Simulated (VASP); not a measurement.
A convergence study with VASP on Re (hcp): one setting is varied, all else stays as given below, so the limit is that of these other settings. The cell's lengths are 1 % over those of the tabulated start and one atom is moved, so it is off equilibrium.

```
CELL_PARAMETERS angstrom
      1.39380    -2.41413     0.00000
      1.39380     2.41413     0.00000
      0.00000     0.00000     4.50460
ATOMIC_POSITIONS crystal
  Re 0.33333 0.66667 0.25000
  Re 0.68841 0.35507 0.75000
```

Computed with PBE GGA, VASP's PBE PAW potentials (set 64) (plane waves; VASP). The tightest run used: 650 eV cut-off, 17×17×9 Γ-centred mesh, first-order Methfessel-Paxton smearing of 0.10 eV, potentials Re.

```json
[
 {"setting": "ENCUT = 150", "E (eV/atom)": "-9.8465", "pressure (GPa)": "-227.49", "largest force (eV/Å)": "0.094", "plane waves": "135"},
 {"setting": "ENCUT = 200", "E (eV/atom)": "-12.3746", "pressure (GPa)": "-20.47", "largest force (eV/Å)": "0.258", "plane waves": "214"},
 {"setting": "ENCUT = 250", "E (eV/atom)": "-12.3786", "pressure (GPa)": "-6.90", "largest force (eV/Å)": "0.273", "plane waves": "287"},
 {"setting": "ENCUT = 300", "E (eV/atom)": "-12.3995", "pressure (GPa)": "-7.23", "largest force (eV/Å)": "0.272", "plane waves": "373"}
]
```

Task: These are the cheaper rows. Estimate the results at ENCUT = 650, and how far the last row shown lies from them.

Result: 
```csv
quantity,tightest run,last row shown is off by
E (eV/atom),-12.4199,0.0204
pressure (GPa),-5.21,-2.02
largest force (eV/Å),0.279,-0.007
```

Left out are rungs that failed or repeat a setting and relaxations that didn't move; long series are thinned to 24 rows.

The compound is Re in the hcp structure. The cell was not relaxed at this level, it is distorted from the ideal structure.
